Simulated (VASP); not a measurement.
# LaAs (Fm-3m) in VASP: single point with PBE

Aim: the single point of LaAs with PBE.

Everything below comes from runs of VASP 6.6.1. Logs are shortened: lines on timing, memory, paths and dates and some standing lists are left out, and cuts for length are marked.

## 1. The structure

It takes space group Fm-3m (No. 225, cubic). Conventional cell: a = 6.085 Å, b = 6.085 Å, c = 6.085 Å, α = 90.00°, β = 90.00°, γ = 90.00°. Around La (site symmetry m-3m) lie 6 As at 3.04 Å. Around As (site symmetry m-3m) lie 6 La at 3.04 Å.

The cell was built by a generator and needn't be a form met in nature.

## 2. Single point, PBE

File INCAR:

```
SYSTEM = LaAs
PREC = Accurate
ENCUT = 520
EDIFF = 1E-6
ISMEAR = -1
SIGMA = 0.1238
LREAL = .False.
LASPH = .True.
NELM = 100
ALGO = Normal
ISIF = 2
LWAVE = .False.
LCHARG = .False.
GGA = PE
NBANDS = 15
```

File KPOINTS:

```
Automatic mesh
0
Gamma
  10 10 10
  0 0 0
```

File POSCAR:

```
LaAs
1.0
    0.0000000000      3.0425580000      3.0425580000
    3.0425580000      0.0000000000      3.0425580000
    3.0425580000      3.0425580000      0.0000000000
La As
1 1
Direct
    0.0000000000      0.0000000000      0.0000000000
    0.5000000000      0.5000000000      0.5000000000
```

Potentials or basis: VASP PAW PBE potentials, release 64 (La, As).

On the command line:

```console
cat potpaw_PBE.64/La/POTCAR potpaw_PBE.64/As/POTCAR > POTCAR
mpirun -np 1 vasp_std > vasp.out
```

OUTCAR:

```text
SYSTEM = LaAs
   PREC = Accurate
   ENCUT = 520
   EDIFF = 1E-6
   ISMEAR = -1
   LREAL = .False.
   LASPH = .True.
   NELM = 100
   ISIF = 2
   GGA = PE

 ion  position               nearest neighbor table
   1  0.000  0.000  0.000-   2 3.04   2 3.04   2 3.04   2 3.04   2 3.04   2 3.04
   2  0.500  0.500  0.500-   1 3.04   1 3.04   1 3.04   1 3.04   1 3.04   1 3.04

  LATTYP: Found a face centered cubic cell.
 ALAT       =     6.0851160000

  Lattice vectors:

 A1 = (   0.0000000000,   3.0425580000,   3.0425580000)
 A2 = (   3.0425580000,   0.0000000000,   3.0425580000)
 A3 = (   3.0425580000,   3.0425580000,   0.0000000000)

Analysis of symmetry for initial positions (statically):
=====================================================================
 Subroutine PRICEL returns:
 Original cell was already a primitive cell.

 Routine SETGRP: Setting up the symmetry group for a
 face centered cubic supercell.

 Subroutine GETGRP returns: Found 48 space group operations
 (whereof 48 operations were pure point group operations)
 out of a pool of 48 trial point group operations.

The static configuration has the point symmetry O_h .

Analysis of symmetry for dynamics (positions and initial velocities):
=====================================================================
 Subroutine PRICEL returns:
 Original cell was already a primitive cell.

 Routine SETGRP: Setting up the symmetry group for a
 face centered cubic supercell.

 Subroutine GETGRP returns: Found 48 space group operations
 (whereof 48 operations were pure point group operations)
 out of a pool of 48 trial point group operations.

The dynamic configuration has the point symmetry O_h .

 Subroutine INISYM returns: Found 48 space group operations
 (whereof 48 operations are pure point group operations),
 and found     1 'primitive' translations

----------------------------------------------------------------------------------------

                                     Primitive cell

  volume of cell :      56.3309

  direct lattice vectors                    reciprocal lattice vectors
     0.000000000  3.042558000  3.042558000    -0.164335405  0.164335405  0.164335405
     3.042558000  0.000000000  3.042558000     0.164335405 -0.164335405  0.164335405
     3.042558000  3.042558000  0.000000000     0.164335405  0.164335405 -0.164335405

  length of vectors
     4.302826788  4.302826788  4.302826788     0.284637270  0.284637270  0.284637270

  position of ions in fractional coordinates (direct lattice)
     0.000000000  0.000000000  0.000000000
     0.500000000  0.500000000  0.500000000

  ion indices of the primitive-cell ions
   primitive index   ion index
                 1           1
                 2           2

----------------------------------------------------------------------------------------

 KPOINTS: Automatic mesh

Automatic generation of k-mesh.
 Grid dimensions read from file:
 generate k-points for:   10   10   10

 Generating k-lattice:

  Cartesian coordinates                     Fractional coordinates (reciprocal lattice)
    -0.016433540  0.016433540  0.016433540     0.100000000  0.000000000  0.000000000
     0.016433540 -0.016433540  0.016433540     0.000000000  0.100000000  0.000000000
     0.016433540  0.016433540 -0.016433540     0.000000000  0.000000000  0.100000000

  Length of vectors
     0.028463727  0.028463727  0.028463727

  Shift w.r.t. Gamma in fractional coordinates (k-lattice)
     0.000000000  0.000000000  0.000000000

 Subroutine IBZKPT returns following result:
 ===========================================

 Found     47 irreducible k-points:

 Following reciprocal coordinates:
            Coordinates               Weight
  0.000000  0.000000  0.000000      1.000000
  0.100000  0.000000  0.000000      8.000000
  0.200000  0.000000  0.000000      8.000000
  0.300000  0.000000  0.000000      8.000000
  0.400000  0.000000  0.000000      8.000000
  0.500000  0.000000  0.000000      4.000000
[... 16 lines left out ...]
  0.300000  0.300000  0.000000      6.000000
  0.400000  0.300000  0.000000     24.000000
 [... further k-points ...]
   k-points           NKPTS =     47   k-points in BZ     NKDIM =     47   number of bands    NBANDS=     15
   number of dos      NEDOS =    301   number of ions     NIONS =      2
   total plane-waves  NPLWV =  32768
   dimension x,y,z NGX =    32 NGY =   32 NGZ =   32
   dimension x,y,z NGXF=    64 NGYF=   64 NGZF=   64
   ions per type =               1   1
   NGX,Y,Z   is equivalent  to a cutoff of  12.36, 12.36, 12.36 a.u.
   NGXF,Y,Z  is equivalent  to a cutoff of  24.73, 24.73, 24.73 a.u.
 SYSTEM =  LaAs
   PREC   = accura    normal or accurate (medium, high low for compatibility)
   ISTART =      0    job   : 0-new  1-cont  2-samecut
   ICHARG =      2    charge: 1-file 2-atom 10-const
   ISPIN  =      1    spin polarized calculation?
   LNONCOLLINEAR =      F non collinear calculations
   LSORBIT =      F    spin-orbit coupling
   LASPH  =      T    aspherical Exc in radial PAW
   ENCUT  =  520.0 eV  38.22 Ry    6.18 a.u.   8.00  8.00  8.00*2*pi/ulx,y,z
   NELM   =    100;   NELMIN=  2; NELMDL= -5     # of ELM steps
   EDIFF  = 0.1E-05   stopping-criterion for ELM
   LREAL  =      F    real-space projection
   EDIFFG = 0.1E-04   stopping-criterion for IOM
   NSW    =      0    number of steps for IOM
   IBRION =     -1    ionic relax: 0-MD 1-quasi-New 2-CG
   NFREE  =      0    steps in history (QN), initial steepest desc. (CG)
   ISIF   =      2    stress and relaxation
   ISYM   =      2    0-nonsym 1-usesym 2-fastsym
   POTIM  = 0.5000    time-step for ionic-motion
   TEBEG  =    0.0;   TEEND  =   0.0 temperature during run
   PSTRESS=    0.0 pullay stress
   NELECT =      16.0000    total number of electrons
   NUPDOWN=      -1.0000    fix difference up-down
   EMIN   =  10.00;   EMAX   =-10.00  energy-range for DOS
   EFERMI =   0.00;   METHOD = LEGACY
   ISMEAR =    -1;   SIGMA  =   0.12  broadening in eV -4-tet -1-fermi 0-gaus
   EFERMI_NEDOS =   21; number of points for ismear=-14 and -15
   IALGO  =     38    algorithm
   IMIX   =      4    mixing-type and parameters
     AMIX     =   0.40;   BMIX     =  1.00
     AMIX_MAG =   1.60;   BMIX_MAG =  1.00
  volume/ion in A,a.u.               =      28.17       190.07
  Fermi-wavevector in a.u.,A,eV,Ry     =   1.076133  2.033597 15.756394  1.158062
  Thomas-Fermi vector in A             =   2.212009
   LORBIT       =      0    0 simple, 1 ext, 2 COOP (PROOUT), +10 PAW based schemes
   GGA     = PE    functional components
   LHFCALC =     F    Hartree Fock is set to
   AEXX    =    0.0000 exact exchange contribution
   IVDW    =     0    specifies the selected vdW correction
   LEPSILON=     F    determine dielectric tensor
   LRPA    =     F    only Hartree local field effects (RPA)
 non-spin polarized calculation
  energy-cutoff  :      520.00
  volume of cell :       56.33
 maximum number of plane-waves:      1531
   NGX = 17   NGY = 17   NGZ = 17

 number of electron      15.9999999 magnetization

 Free energy of the ion-electron system (eV)
  ---------------------------------------------------
  ext. energy  EPLUGINS =         0.00000000
  ---------------------------------------------------
  free energy    TOTEN  =       -12.67440594 eV

  energy without entropy =      -12.65892559  energy(sigma->0) =      -12.66666577

 E-fermi :   6.3638     XC(G=0):  -9.7749

 val. band max:        6.2272979473   @ k =   0.1000   0.1000   0.0000
 cond. band min:       6.3985751414   @ k =   0.0000   0.0000   0.0000
 fundamental gap:      0.1712771941
 Fermi energy:         6.3638093544

 k-point     1 :       0.0000    0.0000    0.0000
  band No.  band energies     occupation
      1     -25.6596      2.00000
      2      -9.2207      2.00000
      3      -9.2207      2.00000
      4      -9.2207      2.00000
      5      -3.6580      2.00000
      6       6.3986      0.86050
      7       6.3986      0.86050
      8       6.3986      0.86050
      9       7.9417      0.00001
     10       7.9417      0.00001
     11       7.9417      0.00001
     12       8.7826      0.00000
     13       8.8657      0.00000
     14       8.8657      0.00000
     15       9.3401      0.00000

 k-point     2 :       0.1000    0.0000    0.0000
  band No.  band energies     occupation
      1     -25.6553      2.00000
      2      -9.2959      2.00000
      3      -9.2244      2.00000
      4      -9.2244      2.00000
      5      -3.5242      2.00000
      6       5.8637      1.96540
      7       6.0755      1.82245
      8       6.0755      1.82245
      9       7.9491      0.00001
     10       8.0801      0.00000
     11       8.0801      0.00000
     12       8.9258      0.00000
     13       9.0102      0.00000
     14       9.0102      0.00000
     15       9.3414      0.00000

 k-point     3 :       0.2000    0.0000    0.0000
  band No.  band energies     occupation
      1     -25.6443      2.00000
      2      -9.4808      2.00000
      3      -9.2339      2.00000
      4      -9.2339      2.00000
      5      -3.1759      2.00000
      6       4.8694      1.99999
      7       5.4820      1.99839
      8       5.4820      1.99839
      9       7.9956      0.00000
     10       8.3999      0.00000
     11       8.3999      0.00000
     12       9.1254      0.00000
     13       9.1401      0.00000
     14       9.1401      0.00000
     15       9.3448      0.00000

 k-point     4 :       0.3000    0.0000    0.0000
  band No.  band energies     occupation
      1     -25.6305      2.00000
      2      -9.6901      2.00000
      3      -9.2455      2.00000
      4      -9.2455      2.00000
      5      -2.7390      2.00000
      6       3.9377      2.00000
      7       4.9613      1.99998
      8       4.9613      1.99998
      9       8.1960      0.00000
     10       8.7284      0.00000
     11       8.7284      0.00000
     12       9.1896      0.00000
     13       9.1896      0.00000
     14       9.2353      0.00000
     15       9.3489      0.00000
[... 307 lines left out ...]
 k-point    22 :      -0.2000    0.2000    0.0000
  band No.  band energies     occupation
      1     -25.6257      2.00000
      2      -9.6498      2.00000
      3      -9.3620      2.00000
      4      -9.2357      2.00000
      5      -2.7470      2.00000
      6       3.8693      2.00000
      7       4.7811      1.99999
      8       5.3878      1.99925
      9       8.3164      0.00000
     10       8.5340      0.00000
     11       8.9523      0.00000
     12       9.0593      0.00000
     13       9.2156      0.00000
     14       9.2353      0.00000
     15       9.3293      0.00000

 k-point    23 :       0.3000    0.3000    0.0000
  band No.  band energies     occupation
      1     -25.6209      2.00000
      2      -9.5885      2.00000
      3      -9.3423      2.00000
      4      -9.3423      2.00000
      5      -3.0606      2.00000
      6       4.1801      2.00000
      7       5.9966      1.90208
      8       5.9966      1.90208
      9       6.5321      0.40880
     10       9.0204      0.00000
     11       9.0535      0.00000
     12       9.0535      0.00000
     13       9.0931      0.00000
     14       9.2180      0.00000
     15       9.6175      0.00000

 k-point    24 :       0.4000    0.3000    0.0000
  band No.  band energies     occupation
      1     -25.6121      2.00000
      2      -9.6505      2.00000
      3      -9.3784      2.00000
      4      -9.3602      2.00000
      5      -3.0425      2.00000
      6       4.3654      2.00000
      7       5.5752      1.99658
      8       5.8312      1.97329
      9       6.7658      0.07488
     10       9.0356      0.00000
     11       9.0689      0.00000
     12       9.1176      0.00000
     13       9.1237      0.00000
     14       9.2495      0.00000
     15       9.4768      0.00000

 [... further k-points ...]

------------------------ aborting loop because EDIFF is reached ----------------------------------------

  FORCE on cell =-STRESS in cart. coord.  units (eV):
  Direction    XX          YY          ZZ          XY          YZ          ZX
  --------------------------------------------------------------------------------------
  -------------------------------------------------------------------------------------
  Total        1.3327399      1.3327399      1.3327399     -0.0000000      0.0000000     -0.0000000
  in kB       37.9061245     37.9061245     37.9061245     -0.0000000      0.0000000     -0.0000000
  external PRESSURE =      37.9061245 kB  Pullay stress =       0.0000000 kB

 VOLUME and BASIS-vectors are now :
 -----------------------------------------------------------------------------
  energy-cutoff  :      520.00
  volume of cell :       56.33
      direct lattice vectors                 reciprocal lattice vectors
     0.000000000  3.042558000  3.042558000    -0.164335405  0.164335405  0.164335405
     3.042558000  0.000000000  3.042558000     0.164335405 -0.164335405  0.164335405
     3.042558000  3.042558000  0.000000000     0.164335405  0.164335405 -0.164335405

 POSITION                                       TOTAL-FORCE (eV/Angst)
 -----------------------------------------------------------------------------------
      0.00000      0.00000      0.00000         0.000000      0.000000     -0.000000
      3.04256      3.04256      3.04256        -0.000000     -0.000000      0.000000
 -----------------------------------------------------------------------------------
    total drift:                                0.000000     -0.000000     -0.000000

  FREE ENERGIE OF THE ION-ELECTRON SYSTEM (eV)
  ---------------------------------------------------
  free  energy   TOTEN  =       -12.6744059432 eV

  energy  without entropy=      -12.6589255935  energy(sigma->0) =      -12.66666577
```

It took 57 s on 1 thread of Intel Xeon Platinum 8375C at 2.90GHz (Ice Lake), shared host; peak memory 0.2 GiB.

What came out:

| Quantity | Value |
| --- | --- |
| Free energy | -12.6744 eV |
| Pressure | 3.8 GPa |
| Band gap on the k mesh | none (metal or under the smearing width) |
